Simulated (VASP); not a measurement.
Here is the system:

```xyz
12
Lattice="4.4859 0.0000 0.0000 0.0000 2.7724 0.0000 0.0000 0.0000 29.4731" Properties=species:S:1:pos:R:3 pbc="T T T"
Re     1.1215     1.3862     9.1343
Re     3.3644     0.0000     8.3340
Re     1.1215     0.0000    11.5353
Re     3.3644     1.3862    10.7350
Re     1.1215     1.3862    13.9362
Re     3.3644     0.0000    13.1359
Re     1.1215     0.0000    16.3372
Re     3.3644     1.3862    15.5369
Re     1.1215     1.3862    18.7381
Re     3.3644     0.0000    17.9378
Re     1.1215     0.0000    21.1391
Re     3.3644     1.3862    20.3388
```

All values below come from PBE GGA, VASP's PBE PAW potentials (set 64) (plane waves; VASP). Numerical set-up: PREC = Normal, EDIFF = 1E-5, 400 eV cut-off, 6×10×1 Γ-centred mesh, first-order Methfessel-Paxton smearing of 0.10 eV, potentials Re.

**Question.** The ions are relaxed. What does this cell relax into?

**Answer.** 
```xyz
12
Lattice="4.4859 0.0000 0.0000 0.0000 2.7724 0.0000 0.0000 0.0000 29.4731" Properties=species:S:1:pos:R:3 pbc="T T T"
Re     1.1215     1.3862     9.1268
Re     3.3644     2.7724     8.4574
Re     1.1215     0.0000    11.5082
Re     3.3644     1.3862    10.7304
Re     1.1215     1.3862    13.9277
Re     3.3644     0.0000    13.1414
Re     1.1215     2.7724    16.3317
Re     3.3644     1.3862    15.5453
Re     1.1215     1.3862    18.7427
Re     3.3644     0.0000    17.9649
Re     1.1215     0.0000    21.0157
Re     3.3644     1.3862    20.3463
```

**Question.** How much energy does the relaxation gain?

**Answer.** The energy (σ→0) changes by -15.4 meV/atom, in 13 ionic steps.

```
step  E(σ→0) (eV)  max force (eV/Å)  pressure (GPa)  volume (Å³)
----  -----------  ----------------  --------------  -----------
1       -144.3640             1.364           -4.03       366.55
2       -144.5190             0.351           -3.11       366.55
3       -144.5220             0.363           -2.94       366.55
4       -144.5397             0.177           -2.72       366.55
5       -144.5427             0.101           -2.63       366.55
6       -144.5436             0.133           -2.60       366.55
7       -144.5456             0.066           -2.54       366.55
8       -144.5466             0.069           -2.48       366.55
9       -144.5476             0.050           -2.34       366.55
10      -144.5477             0.095           -2.25       366.55
11      -144.5482             0.075           -2.18       366.55
12      -144.5485             0.061           -2.08       366.55
13      -144.5488             0.019           -2.14       366.55
```

The cell is a thin slab with vacuum, built from Re (hcp): (100) face.
